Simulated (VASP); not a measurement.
Level of theory: r2SCAN meta-GGA, VASP's PBE PAW potentials (set 64) (plane waves; VASP).

VASP ran on this input.

### KPOINTS
```
Automatic mesh
0
Gamma
10 10 10
0 0 0
```

**INCAR**
```
SYSTEM = ScCo
PREC = Accurate; ENCUT = 480; LREAL = .False.
LASPH = .True.
EDIFF = 1E-7; NELM = 100; ALGO = Normal
LMAXMIX = 4; LMIXTAU = .True.
ISMEAR = 1; SIGMA = 0.1
METAGGA = R2SCAN
ISPIN = 2
ISIF = 2
LWAVE = .False.; LCHARG = .False.; LORBIT = 10
```

**POSCAR**
```
ScCo
1
    3.1422600000     0.0000000000     0.0000000000
    0.0000000000     3.1422600000     0.0000000000
    0.0000000000     0.0000000000     3.1422600000
Sc Co
1 1
Direct
  0.5000000000   0.5000000000   0.5000000000
  0.0000000000   0.0000000000   0.0000000000
```

POTCAR, in this order: Sc_sv Co (PBE.64 set). Program: vasp_std. The INCAR's line for the spin-polarised start is left out here.

The run has a spin-polarised start, with the moment on Sc set antiparallel to that on Co.

### Question
Predict the energy per atom (σ→0), cell moment, band gap (on the k-mesh).

### Answer

```json
{
  "energy per atom (σ→0)": "-1216.4 kJ/mol of atoms",
  "cell_moment": "0.22 μB",
  "band gap (on the k-mesh)": "none (metal, semimetal or under 0.01 eV)"
}
```

**OSZICAR**
```
...
DAV:  14    -0.252134490391E+02   -0.56688E-04   -0.43557E-03  4824   0.635E-01    0.734E-02
DAV:  15    -0.252135251053E+02   -0.76066E-04   -0.31895E-04  3562   0.214E-01    0.289E-02
DAV:  16    -0.252135337160E+02   -0.86107E-05   -0.66300E-05  4630   0.753E-02    0.136E-02
DAV:  17    -0.252135375289E+02   -0.38128E-05   -0.31171E-05  5110   0.445E-02    0.962E-03
DAV:  18    -0.252135387209E+02   -0.11920E-05   -0.24980E-06  4486   0.179E-02    0.815E-03
DAV:  19    -0.252135382332E+02    0.48768E-06   -0.32756E-06  4124   0.173E-02    0.261E-03
DAV:  20    -0.252135382018E+02    0.31381E-07   -0.37158E-07  3050   0.514E-03
   1 F= -.25213538E+02 E0= -.25213487E+02  d E =-.154465E-03  mag=     0.2208
```

The structure comes from a computed database's ScCo entry (Pm-3m); how it stands against other phases isn't given here. The cell was not relaxed at this level. The run ends ferrimagnetic, with site moments of 1.09 μB on Co and -0.49 μB on Sc, so the small cell moment doesn't mean a weak moment on Co. Other magnetic states aren't compared here.
